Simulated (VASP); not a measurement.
# A VASP study of Germanium (r2SCAN): structure first, properties next, part 3 of 6

How well does r2SCAN reproduce what experiment finds for Germanium? The cell is relaxed first, and properties follow on it. Left out of this account: 1 further run (core levels: core levels are not valid at this level). The start is a cell from a database of measured crystal structures.

VASP 6.6.1, plane waves and PAW; the level of theory is named at each step.

So far, gap on the k-mesh (eV): step 2 (full relaxation (r2SCAN)) 0.378; step 3 (single point with fields (r2SCAN)) 0.378. The relaxed cell has a = 5.663 Å (conventional setting).

## 5. Total and projected DOS (r2SCAN)

Level of this step: r2SCAN; plane waves and PAW (Ge_d) (VASP).

Here the states are counted by energy and projected on the atoms. The mesh is finer than in the run before.

Input file INCAR:

```
SYSTEM = Ge
PREC = Accurate
ENCUT = 410
EDIFF = 1E-06
NELM = 100
ISMEAR = -5
SIGMA = 0.05
LREAL = .FALSE.
ALGO = Normal
METAGGA = R2SCAN
LASPH = .TRUE.
NBANDS = 26
LORBIT = 11
LWAVE = .FALSE.
LCHARG = .FALSE.
KPAR = 2
NEDOS = 2001
```

Input file POSCAR:

```
Ge
1.0
    0.0000000000      2.8315135721      2.8315135721
    2.8315135721      0.0000000000      2.8315135721
    2.8315135721      2.8315135721      0.0000000000
Ge
2
Direct
    0.0000000000      0.0000000000      0.0000000000
    0.2500000000      0.2500000000      0.2500000000
```

Input file KPOINTS:

```
Automatic mesh
0
Gamma
9 9 9
0 0 0
```

PAW data sets: Ge_d (PBE family, release 64).

On the command line:

```bash
> mpirun -np 2 vasp_std
```

The program printed:

```text
[... set-up lines as in an earlier step ...]
 entering main loop
       N       E                     dE             d eps       ncg     rms          rms(c)
DAV:   1     0.164307906728E+03    0.16431E+03   -0.11741E+04  2288   0.265E+03
DAV:   2    -0.266149799859E+01   -0.16697E+03   -0.15907E+03  1836   0.520E+02
DAV:   3    -0.296222520579E+02   -0.26961E+02   -0.26751E+02  2052   0.118E+02
DAV:   4    -0.304217617956E+02   -0.79951E+00   -0.79904E+00  2030   0.234E+01
DAV:   5    -0.304329644536E+02   -0.11203E-01   -0.11202E-01  2158   0.303E+00    0.335E+00
DAV:   6    -0.277525431111E+02    0.26804E+01   -0.28834E-01  1956   0.738E+00    0.195E+00
DAV:   7    -0.277349086627E+02    0.17634E-01   -0.81100E-02  2384   0.333E+00    0.259E-01
DAV:   8    -0.277343063969E+02    0.60227E-03   -0.54866E-03  2420   0.985E-01    0.106E-01
DAV:   9    -0.277344050639E+02   -0.98667E-04   -0.64046E-03  2482   0.141E+00    0.671E-02
DAV:  10    -0.277341527406E+02    0.25232E-03   -0.43621E-04  2474   0.327E-01    0.318E-02
DAV:  11    -0.277340722534E+02    0.80487E-04   -0.27540E-04  2638   0.272E-01    0.464E-03
DAV:  12    -0.277340747487E+02   -0.24953E-05   -0.16726E-05  2206   0.411E-02    0.337E-03
DAV:  13    -0.277340776082E+02   -0.28595E-05   -0.47827E-07  1508   0.644E-03    0.148E-03
DAV:  14    -0.277340783444E+02   -0.73622E-06   -0.29398E-07  1034   0.904E-03
   1 F= -.27734078E+02 E0= -.27734078E+02  d E =0.000000E+00
```

It took 32 s on 2 MPI ranks of Intel Xeon 6975P-C (Granite Rapids), shared host; peak memory 0.31 GiB; 62 s of CPU time.

Parts of OUTCAR (step 5):

```text
   k-points           NKPTS =     35   k-points in BZ     NKDIM =     35   number of bands    NBANDS=     26

   NELECT =      28.0000    total number of electrons

 E-fermi :   4.7963

 k-point     1 :       0.0000    0.0000    0.0000
  band No.  band energies     occupation
    ...
     10     -20.4381      2.00000
     11      -8.5090      2.00000
     12       4.7732      2.00000
     13       4.7733      2.00000
     14       4.7733      2.00000
     15       5.1498      0.00000
     16       7.4859      0.00000
     17       7.4860      0.00000
     18       7.4860      0.00000
     19      11.8282      0.00000
    ...

  Total        0.0361791      0.0361791      0.0361791      0.0000000      0.0000000     -0.0000000
  in kB        1.2766819      1.2766819      1.2766819      0.0000000      0.0000000     -0.0000000
  external PRESSURE =       1.2766819 kB  Pullay stress =       0.0000000 kB

 POSITION                                       TOTAL-FORCE (eV/Angst)
 -----------------------------------------------------------------------------------
      0.00000      0.00000      0.00000         0.000000     -0.000000      0.000000
      1.41576      1.41576      1.41576        -0.000000      0.000000     -0.000000
 -----------------------------------------------------------------------------------
    total drift:                                0.000000      0.000000      0.000000

  FREE ENERGIE OF THE ION-ELECTRON SYSTEM (eV)
  ---------------------------------------------------
  free  energy   TOTEN  =       -27.7340783444 eV

  energy  without entropy=      -27.7340783444  energy(sigma->0) =      -27.73407834

[... 7 parts as in an earlier step ...]

[... 9 further parts left out ...]
```

This step gave:

```
irreducible k-points           : 35
free energy (TOTEN)            : -27.73 eV
Fermi energy                   : 4.796 eV
pressure                       : 0.1277 GPa
gap on the k-mesh              : 0.3765 eV
least direct gap on the k-mesh : 0.3765 eV
```

The density of states has structure finer than the step of the table below, so its rows give means over 1 eV, whole bins alone (the curve runs from -12.0 to 8.32 eV). Peaks (eV: height): total -4.2: 1.55, 2.0: 1.91, 3.8: 1.80, 6.9: 1.58; Ge p -4.2: 0.684, -3.1: 0.759, 3.8: 0.565, 6.9: 0.583; Ge s -10.9: 0.559, -7.8: 0.614, 2.0: 0.336; Ge d 3.8: 0.217, 5.2: 0.195, 6.9: 0.193, 8.1: 0.188.

States under -12.0 eV and over 8.3 eV are left out. Density of states against energy, zero at the valence-band top; means over each step; values in states/eV/cell:

| energy (eV) | total | Ge p | Ge s | Ge d |
| --- | --- | --- | --- | --- |
| -11 | 0.806 | 0.0427 | 0.484 | 0.00765 |
| -10 | 0.576 | 0.0441 | 0.340 | 0.00739 |
| -9 | 0.142 | 0.0175 | 0.0783 | 0.00227 |
| -8 | 0.794 | 0.133 | 0.388 | 0.0124 |
| -7 | 0.497 | 0.0985 | 0.226 | 0.00913 |
| -6 | 0.266 | 0.0586 | 0.117 | 0.00614 |
| -5 | 0.162 | 0.0412 | 0.0656 | 0.00446 |
| -4 | 1.06 | 0.475 | 0.0617 | 0.0181 |
| -3 | 1.39 | 0.699 | 0.0468 | 0.0305 |
| -2 | 1.21 | 0.665 | 0.0229 | 0.0390 |
| -1 | 0.462 | 0.266 | 0.00567 | 0.0219 |
| 0 | 0.0418 | 0.0248 | 2.3e-4 | 0.00270 |
| 1 | 0.297 | 0.0610 | 0.0632 | 0.0247 |
| 2 | 1.50 | 0.372 | 0.266 | 0.128 |
| 3 | 0.893 | 0.269 | 0.120 | 0.0806 |
| 4 | 1.43 | 0.464 | 0.0891 | 0.167 |
| 5 | 1.17 | 0.392 | 0.0461 | 0.154 |
| 6 | 0.953 | 0.337 | 0.0358 | 0.128 |
| 7 | 1.21 | 0.449 | 0.0507 | 0.147 |

The gap on this mesh is 0.38 eV. In the top eV of the valence band the largest shares in the PAW spheres are Ge p 58 % and Ge d 6 %; in the lowest eV of the conduction band, Ge s 22 %, Ge p 20 % and Ge d 8 %. The rest lies in smaller channels or between the spheres.

## 6. Vibrations at Γ (r2SCAN)

Zone-centre modes test whether the atoms sit at a minimum within this cell. IBRION = 6 takes the force constants from differences of forces between displaced cells, so the forces must be tight.

Input file INCAR:

```
SYSTEM = Ge
PREC = Accurate
ENCUT = 410
EDIFF = 1E-08
NELM = 100
ISMEAR = 0
SIGMA = 0.05
LREAL = .FALSE.
ALGO = Normal
METAGGA = R2SCAN
LASPH = .TRUE.
NBANDS = 20
LORBIT = 11
LWAVE = .FALSE.
LCHARG = .FALSE.
KPAR = 2
IBRION = 6
NFREE = 2
POTIM = 0.015
ISIF = 2
NSW = 1
```

POSCAR is that of step 5.

Input file KPOINTS:

```
Automatic mesh
0
Gamma
6 6 6
0 0 0
```

On the command line:

```bash
> mpirun -np 2 vasp_std
```

The program printed:

```text
[... set-up lines as in an earlier step ...]
 entering main loop
       N       E                     dE             d eps       ncg     rms          rms(c)
DAV:   1     0.149026271296E+03    0.14903E+03   -0.13637E+04   692   0.343E+03
DAV:   2    -0.664165895944E+01   -0.15567E+03   -0.15228E+03   644   0.546E+02
[... 1 cycle as in an earlier step ...]
DAV:   4    -0.303847658763E+02   -0.67292E+00   -0.67266E+00   684   0.281E+01
[... 1 cycle as in an earlier step ...]
DAV:   6    -0.277179868074E+02    0.26785E+01   -0.30994E-01   672   0.956E+00    0.196E+00
[... 2 cycles as in an earlier step ...]
DAV:   9    -0.276992126148E+02   -0.13597E-03   -0.80083E-03   836   0.183E+00    0.678E-02
DAV:  10    -0.276989681438E+02    0.24447E-03   -0.53931E-04   800   0.421E-01    0.324E-02
DAV:  11    -0.276988849176E+02    0.83226E-04   -0.40729E-04   884   0.389E-01    0.760E-03
DAV:  12    -0.276988875356E+02   -0.26180E-05   -0.21857E-05   784   0.731E-02    0.353E-03
DAV:  13    -0.276988917650E+02   -0.42294E-05   -0.10525E-06   736   0.112E-02    0.164E-03
DAV:  14    -0.276988918104E+02   -0.45366E-07   -0.36480E-07   872   0.116E-02    0.797E-04
DAV:  15    -0.276988913161E+02    0.49433E-06   -0.20995E-08   596   0.143E-03    0.896E-05
DAV:  16    -0.276988911999E+02    0.11613E-06   -0.15395E-09   376   0.531E-04    0.820E-05
DAV:  17    -0.276988912486E+02   -0.48662E-07   -0.26013E-10   372   0.189E-04    0.139E-05
DAV:  18    -0.276988912566E+02   -0.80436E-08   -0.66842E-11   376   0.962E-05
   1 F= -.27698891E+02 E0= -.27698891E+02  d E =-.279270E-09
 Found     1 degrees of freedom:
 Finite differences POTIM= 0.01500 DOF=   1
 bond charge predicted
       N       E                     dE             d eps       ncg     rms          rms(c)
DAV:   1    -0.276958143701E+02    0.30769E-02   -0.10009E+00  2080   0.831E+00    0.578E-02
DAV:   2    -0.276975393560E+02   -0.17250E-02   -0.12344E-02  1964   0.121E+00    0.320E-02
DAV:   3    -0.276975749900E+02   -0.35634E-04   -0.28387E-04  2220   0.181E-01    0.130E-02
DAV:   4    -0.276975785073E+02   -0.35173E-05   -0.16090E-05  2276   0.491E-02    0.264E-03
DAV:   5    -0.276975787252E+02   -0.21792E-06   -0.15248E-06  2228   0.159E-02    0.116E-03
DAV:   6    -0.276975787841E+02   -0.58846E-07   -0.10527E-07  2020   0.284E-03    0.317E-04
DAV:   7    -0.276975787847E+02   -0.62300E-09   -0.13009E-08  1376   0.161E-03
   2 F= -.27697579E+02 E0= -.27697579E+02  d E =-.257778E-07
 Finite differences progress:
  Degree of freedom:   1/  1
  Displacement:        1/  2
  Total:               1/  2
 bond charge predicted
       N       E                     dE             d eps       ncg     rms          rms(c)
DAV:   1    -0.276919740728E+02    0.56047E-02   -0.27690E+00  2076   0.137E+01    0.110E-01
DAV:   2    -0.276974550124E+02   -0.54809E-02   -0.35020E-02  1940   0.195E+00    0.641E-02
DAV:   3    -0.276975691567E+02   -0.11414E-03   -0.87785E-04  2452   0.325E-01    0.193E-02
DAV:   4    -0.276975788919E+02   -0.97352E-05   -0.49888E-05  2320   0.781E-02    0.519E-03
DAV:   5    -0.276975792389E+02   -0.34704E-06   -0.37502E-06  2328   0.233E-02    0.184E-03
DAV:   6    -0.276975793179E+02   -0.78966E-07   -0.36469E-07  2000   0.550E-03    0.692E-04
DAV:   7    -0.276975793305E+02   -0.12558E-07   -0.50564E-08  1836   0.252E-03    0.178E-04
DAV:   8    -0.276975793428E+02   -0.12379E-07   -0.11988E-08  1228   0.193E-03    0.970E-05
DAV:   9    -0.276975793401E+02    0.27730E-08   -0.20717E-09  1220   0.537E-04
   3 F= -.27697579E+02 E0= -.27697579E+02  d E =-.256847E-07
 Finite differences progress:
  Degree of freedom:   1/  1
  Displacement:        2/  2
  Total:               2/  2
```

Run time: 61 s. Hardware: 2 MPI ranks; peak memory 0.36 GiB.

OUTCAR, selected parts (step 6):

```text
   NELECT =      28.0000    total number of electrons

 E-fermi :   5.0060

 k-point     1 :       0.0000    0.0000    0.0000
  band No.  band energies     occupation
    ...
     10     -20.4308      2.00000
     11      -8.5018      2.00000
     12       4.7060      2.00000
     13       4.7807      2.00000
     14       4.8541      1.99998
     15       5.1581      0.00002
     16       7.4340      0.00000
     17       7.4904      0.00000
     18       7.5483      0.00000
     19      11.8291      0.00000
    ...

  Total        0.0095689      0.0109941      0.0109941      0.0000000     -0.1243872      0.0000000
  in kB        0.3376655      0.3879568      0.3879568      0.0000000     -4.3893509      0.0000000
  external PRESSURE =       0.3711930 kB  Pullay stress =       0.0000000 kB

 POSITION                                       TOTAL-FORCE (eV/Angst)
 -----------------------------------------------------------------------------------
     -0.01500      0.00000      0.00000         0.178803      0.000000      0.000000
      1.41576      1.41576      1.41576        -0.178803      0.000000      0.000000
 -----------------------------------------------------------------------------------
    total drift:                                0.000375      0.000003      0.000004

  FREE ENERGIE OF THE ION-ELECTRON SYSTEM (eV)
  ---------------------------------------------------
  free  energy   TOTEN  =       -27.6975793401 eV

  energy  without entropy=      -27.6975793144  energy(sigma->0) =      -27.69757933

 Eigenvectors and eigenvalues of the dynamical matrix
 ----------------------------------------------------

   1 f  =    8.959646 THz    56.295116 2PiTHz  298.861623 cm-1    37.054102 meV
             X         Y         Z           dx          dy          dz
      0.000000  0.000000  0.000000     0.000000   -0.707107    0.000000
      1.415757  1.415757  1.415757     0.000000    0.707107    0.000000

   2 f  =    8.959646 THz    56.295116 2PiTHz  298.861623 cm-1    37.054102 meV
             X         Y         Z           dx          dy          dz
      0.000000  0.000000  0.000000    -0.707107    0.000000    0.000000
      1.415757  1.415757  1.415757     0.707107    0.000000    0.000000

   3 f  =    8.959646 THz    56.295116 2PiTHz  298.861623 cm-1    37.054102 meV
             X         Y         Z           dx          dy          dz
      0.000000  0.000000  0.000000     0.000000    0.000000   -0.707107
      1.415757  1.415757  1.415757     0.000000    0.000000    0.707107

   4 f  =    0.000000 THz     0.000000 2PiTHz    0.000000 cm-1     0.000000 meV
             X         Y         Z           dx          dy          dz
      0.000000  0.000000  0.000000     0.707107    0.000000    0.000000
      1.415757  1.415757  1.415757     0.707107    0.000000    0.000000

   5 f  =    0.000000 THz     0.000000 2PiTHz    0.000000 cm-1     0.000000 meV
             X         Y         Z           dx          dy          dz
      0.000000  0.000000  0.000000     0.000000    0.707107    0.000000
      1.415757  1.415757  1.415757     0.000000    0.707107    0.000000

   6 f  =    0.000000 THz     0.000000 2PiTHz    0.000000 cm-1     0.000000 meV
             X         Y         Z           dx          dy          dz
      0.000000  0.000000  0.000000     0.000000    0.000000    0.707107
      1.415757  1.415757  1.415757     0.000000    0.000000    0.707107

 ELASTIC MODULI CONTR FROM IONIC RELAXATION (kBar)
 Direction    XX          YY          ZZ          XY          YZ          ZX
 --------------------------------------------------------------------------------
 XX          -0.0000     -0.0000     -0.0000      0.0000      0.0000     -0.0000
 YY          -0.0000     -0.0000     -0.0000      0.0000      0.0000     -0.0000
 ZZ          -0.0000     -0.0000     -0.0000      0.0000      0.0000     -0.0000
 XY           0.0000      0.0000      0.0000   -203.0221      0.0000      0.0000
 YZ           0.0000      0.0000      0.0000      0.0000   -203.0221      0.0000
 ZX          -0.0000     -0.0000     -0.0000      0.0000      0.0000   -203.0221
 --------------------------------------------------------------------------------

[... 9 parts as in an earlier step ...]

[... 8 further parts left out ...]
```

The last energy, forces, stress and levels in OUTCAR belong to the last displaced cell, not to the cell of POSCAR.

Numbers from this step:

```
bands                     : 20
irreducible k-points      : 16
pressure of the cell      : 0.02953 GPa
largest force of the cell : 0 eV/Å
```

Transverse limit, no LO-TO splitting. Modes at Γ:

| mode | frequency (cm⁻¹) | symmetry |
| --- | --- | --- |
| 1 | 0.0 | acoustic |
| 2 | 0.0 | acoustic |
| 3 | 0.0 | acoustic |
| 4 | 298.9 | T2g |
| 5 | 298.9 | T2g |
| 6 | 298.9 | T2g |

Displacements in mode 6 (298.9 cm⁻¹), the largest set to 1:
```
Ge1  0.00 -1.00  0.00
Ge2  0.00  1.00  0.00
```

The three acoustic modes come out at zero, and all others are real. By the characters of their eigenvectors the optical modes sort into (cm⁻¹) Raman active: T2g 299. With a centre of inversion no mode is active in both.

(Part 3 of 6 ends here.)

[Lines on the potential files, build, host, timing and source positions are cut from VASP's logs without a mark.]

[Logs are printed without paths, hosts, clocks, repeated set-up lines and the standing remarks that a program may print on its own settings, such as how far it seeks lower states.]

[Hosts, paths, dates, database ids (printed as entryN), source tags and the programs' standing remarks are cut or masked in the printed files.]

[A measured line is paired with the nearest computed mode of its activity, which favours agreement.]

[In band tables of VASP the shares of atoms and orbitals are scaled to a sum of 1 inside the atoms' spheres.]
